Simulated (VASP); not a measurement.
Method: optB86b-vdW, VASP's PBE PAW potentials (set 64) (plane waves; VASP).

VASP input:

KPOINTS:
```
Regular mesh
0
Gamma
8 8 8
```

**POSCAR**
```
TlBr
3.9625290
  1.0000000952   0.0000000000   0.0000000000
  0.0000000000   1.0000000952   0.0000000000
  0.0000000000   0.0000000000   1.0000000952
Tl Br
1 1
Cartesian
  0.0000000000   0.0000000000   0.0000000000
  0.5000000476   0.5000000476   0.5000000476
```

### INCAR
```
# general
SYSTEM   = TlBr
PREC     = Accurate
ENCUT    = 520   # plane-wave cut-off (eV)
LREAL    = .False.   # projection in real space or not
LASPH    = .True.

# electronic loop
EDIFF    = 1E-7   # SCF stop (eV)
NELM     = 100
ALGO     = Normal   # blocked Davidson
LMAXMIX  = 4   # l cut-off of mixed one-centre charges

# smearing
ISMEAR   = -5   # tetrahedra, Bloechl

# functional
GGA      = MK
LUSE_VDW = .True.
AGGAC    = 0.0
PARAM1   = 0.1234
PARAM2   = 1.0

# ions
ISIF     = 2

# output
LWAVE    = .False.
LCHARG   = .True.
LORBIT   = 11   # lm-projected
NEDOS    = 601   # DOS grid
```

POTCAR, in this order: Tl_d Br (PBE.64 set). Program: vasp_std.

What VASP printed:

**OSZICAR**
```
       N       E                     dE             d eps       ncg     rms          rms(c)
DAV:   1     0.102361857219E+03    0.10236E+03   -0.99056E+03  1012   0.124E+03
DAV:   2     0.264685726107E+01   -0.99715E+02   -0.97230E+02  1214   0.248E+02
DAV:   3    -0.111025199249E+01   -0.37571E+01   -0.37521E+01  1106   0.434E+01
DAV:   4    -0.112952274127E+01   -0.19271E-01   -0.19270E-01  1148   0.385E+00
DAV:   5    -0.112970993581E+01   -0.18719E-03   -0.18719E-03  1148   0.368E-01    0.276E+00
DAV:   6    -0.900570128480E+00    0.22914E+00   -0.41756E-01  1116   0.369E+00    0.163E+00
DAV:   7    -0.879934757270E+00    0.20635E-01   -0.13244E-01  1016   0.184E+00    0.868E-01
DAV:   8    -0.881147657071E+00   -0.12129E-02   -0.16500E-02  1064   0.968E-01    0.130E-01
DAV:   9    -0.880950106151E+00    0.19755E-03   -0.12200E-03  1150   0.219E-01    0.664E-02
DAV:  10    -0.881091718758E+00   -0.14161E-03   -0.36039E-04  1028   0.117E-01    0.180E-02
DAV:  11    -0.881091108630E+00    0.61013E-06   -0.35804E-05  1082   0.460E-02    0.584E-03
DAV:  12    -0.881091852146E+00   -0.74352E-06   -0.27776E-06  1064   0.119E-02    0.180E-03
DAV:  13    -0.881091962969E+00   -0.11082E-06   -0.18398E-07  1074   0.349E-03    0.476E-04
DAV:  14    -0.881092004228E+00   -0.41259E-07   -0.19286E-08   538   0.108E-03
   1 F= -.88109200E+00 E0= -.88109200E+00  d E =0.000000E+00
```

OUTCAR:
```
------------------------ aborting loop because EDIFF is reached ----------------------------------------
  FORCE on cell =-STRESS in cart. coord.  units (eV):
  Direction    XX          YY          ZZ          XY          YZ          ZX
  --------------------------------------------------------------------------------------
  Total       -0.0151436     -0.0151436     -0.0151436      0.0000000      0.0000000      0.0000000
  in kB       -0.3899619     -0.3899619     -0.3899619      0.0000000      0.0000000      0.0000000
  external PRESSURE =      -0.3899619 kB  Pullay stress =       0.0000000 kB
  volume of cell :       62.22
      direct lattice vectors                 reciprocal lattice vectors
     3.962529377  0.000000000  0.000000000     0.252364060  0.000000000  0.000000000
     0.000000000  3.962529377  0.000000000     0.000000000  0.252364060  0.000000000
     0.000000000  0.000000000  3.962529377     0.000000000  0.000000000  0.252364060
  FREE ENERGIE OF THE ION-ELECTRON SYSTEM (eV)
  ---------------------------------------------------
  free  energy   TOTEN  =        -0.8810920042 eV

  energy  without entropy=       -0.8810920042  energy(sigma->0) =       -0.88109200

 total charge

# of ion       s       p       d       tot
------------------------------------------
    1        1.304   0.137   9.662  11.103
    2        1.626   3.220   0.007   4.853
--------------------------------------------------
tot          2.930   3.357   9.670  15.956
```
(Selected blocks of OUTCAR.)

The compound is TlBr in the CsCl type structure. It was relaxed first.
